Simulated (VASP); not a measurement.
Here is the system:

```xyz
4
Lattice="3.8121 0.0000 0.0000 0.0000 3.8121 0.0000 0.0000 0.0000 4.7322" Properties=species:S:1:pos:R:3 pbc="T T T"
Sn     1.9061     0.0000     3.5798
Sn     0.0000     1.9061     1.1524
O      1.9061     1.9061     0.0000
O      0.0000     0.0000     0.0000
```

Level of theory: PBEsol GGA, VASP's PBE PAW potentials (set 64) (plane waves; VASP). Run with 600 eV cut-off, 8×8×6 Γ-centred mesh, Gaussian smearing of 0.050 eV, potentials Sn_d O.

Without a dispersion term in the relaxation, distances and binding between the weakly bound layers, chains or molecules are unreliable, and so is what depends on them.

Each row applies one change to this cell, which was relaxed at other settings and keeps the small stress of the first row; at a fixed cut-off the stress holds a Pulay part, so it need not integrate to ΔE exactly. The ions were not relaxed in the first row, unlike in the strained rows, so its stress lies off their curve: take slopes between strained rows. Stress is in GPa, positive when the cell is compressed.

```tsv
change	ΔE (meV/atom)	σxx	σyy	σzz	largest shear component, with its sign (GPa)	largest force (eV/Å)
none	0.0	-0.33	-0.33	0.05	0.00	0.040
uniaxial strain of +0.5 % along z with the ions relaxed	0.0	-0.53	-0.53	-0.34	0.00	0.004
uniaxial strain of -0.5 % along z with the ions relaxed	0.1	-0.35	-0.35	0.10	0.00	0.000
uniaxial strain of +1.0 % along z with the ions relaxed	0.1	-0.58	-0.58	-0.51	0.00	0.001
uniaxial strain of -1.0 % along z with the ions relaxed	0.3	-0.25	-0.25	0.33	0.00	0.001
uniaxial strain of +1.5 % along z with the ions relaxed	0.3	-0.63	-0.63	-0.68	0.00	0.001
uniaxial strain of -1.5 % along z with the ions relaxed	0.6	-0.16	-0.16	0.57	0.00	0.001
uniaxial strain of +2.0 % along z with the ions relaxed	0.6	-0.66	-0.66	-0.83	0.00	0.000
uniaxial strain of -2.0 % along z with the ions relaxed	1.1	-0.05	-0.05	0.83	0.00	0.000
uniaxial strain of +2.5 % along z with the ions relaxed	1.0	-0.66	-0.66	-0.95	0.00	0.001
uniaxial strain of -2.5 % along z with the ions relaxed	1.8	0.06	0.06	1.09	0.00	0.000
uniaxial strain of +3.0 % along z with the ions relaxed	1.4	-0.68	-0.68	-1.06	0.00	0.002
uniaxial strain of -3.0 % along z with the ions relaxed	2.5	0.18	0.18	1.38	0.00	0.000
```

Failed runs and shear rows are left out. Real SnO is a semiconductor, but with PBEsol on this mesh the cell has no gap, except at +2.5 % and +3.0 % (0.03 and 0.06 eV).

The compound is SnO in the litharge structure.
